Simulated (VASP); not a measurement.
A slab of Si (6 atoms) lies on a slab of cubic fluorite-type HfO2 (9 atoms), which is strongly stretched in the plane to fit the upper slab's lattice; vacuum lies outside, and all atoms relax. 3 lateral placings were started. The work of adhesion counts from the two slabs relaxed apart with the same in-plane lattice; bare or polar faces keep loose bonds or charge there, which raises it. The numbers are results of PBE GGA, VASP's PBE PAW potentials (set 64) (plane waves; VASP), not measurements. Settings: PREC = Normal, LREAL = Auto, 450 eV cut-off, 7×7×1 Γ-centred mesh, first-order Methfessel-Paxton smearing of 0.10 eV (Gaussian smearing for the HfO2 slab alone), potentials O Hf Si.

The placing of lowest energy ends as:

```xyz
15
Lattice="3.8403 0.0000 0.0000 -1.9201 3.3258 0.0000 0.0000 0.0000 31.4874" Properties=species:S:1:pos:R:3 pbc="T T T"
O      0.0000     2.2172     8.1789
O      1.9202     1.1086    10.8434
O     -1.9201     3.3258     9.4158
O     -1.9201     3.3258    13.5679
O      0.0000     2.2172    12.0863
O      1.9202     1.1086    14.7794
Hf     1.9202     1.1086     8.8146
Hf    -1.9201     3.3258    11.4648
Hf     0.0000     2.2172    14.1778
Si     0.0000     2.2172    17.2042
Si     1.9202     1.1086    16.5319
Si    -1.9201     3.3258    20.3825
Si     0.0000     2.2172    19.6122
Si     1.9202     1.1086    23.4347
Si    -1.9201     3.3258    22.7607
```

Q: Give the work of adhesion of this placing, and how much the placing matters.

A: 1.03 J/m²; the other placings bind by up to 0.96 J/m² less.
```json
[
 {"placing": "1", "work of adhesion (J/m²)": "0.07", "distance between the slabs (Å)": "2.76", "work function on the Si side (eV)": "4.76", "on the HfO2 side (eV)": "4.66"},
 {"placing": "2", "work of adhesion (J/m²)": "0.36", "distance between the slabs (Å)": "2.51", "work function on the Si side (eV)": "4.75", "on the HfO2 side (eV)": "5.30"},
 {"placing": "3", "work of adhesion (J/m²)": "1.03", "distance between the slabs (Å)": "1.75", "work function on the Si side (eV)": "4.88", "on the HfO2 side (eV)": "2.75"}
]
```

Runs of the series that failed, ran out of time, didn't relax or are held back are left out.
